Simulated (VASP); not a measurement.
The cell holds one BaF₂ (fluorite) (111) slab, with vacuum along c, ions free to move until forces fall under 0.03 eV/Å, no reconstruction beyond this cell, dipole correction on.

Input:

```
BaF2
1.0
    4.44662     0.00000     0.00000
   -2.22331     3.85088     0.00000
    0.00000     0.00000    29.73662
F Ba
8 4
Direct
  0.33333   0.66667   0.28835
  0.00000   0.00000   0.40685
  0.66667   0.33333   0.34777
  0.66667   0.33333   0.53052
  0.33333   0.66667   0.46948
  0.33333   0.66667   0.65223
  0.00000   0.00000   0.59315
  0.66667   0.33333   0.71165
  0.00000   0.00000   0.31649
  0.66667   0.33333   0.43845
  0.33333   0.66667   0.56155
  0.00000   0.00000   0.68351
```

The numbers are results of PBE GGA, VASP's PBE PAW potentials (set 64) (plane waves; VASP), not measurements. Settings: 450 eV cut-off, 5×5×1 Γ-centred mesh, Gaussian smearing of 0.050 eV, potentials F Ba_sv.

Slab and bulk use different k-meshes, so the surface energy is good to a few per cent at best.

Predict its surface energy.

| Quantity | Result |
|---|---|
| surface energy | 0.28 J/m² |

The cell is a thin slab with vacuum, built from BaF2 (fluorite): (111) face.
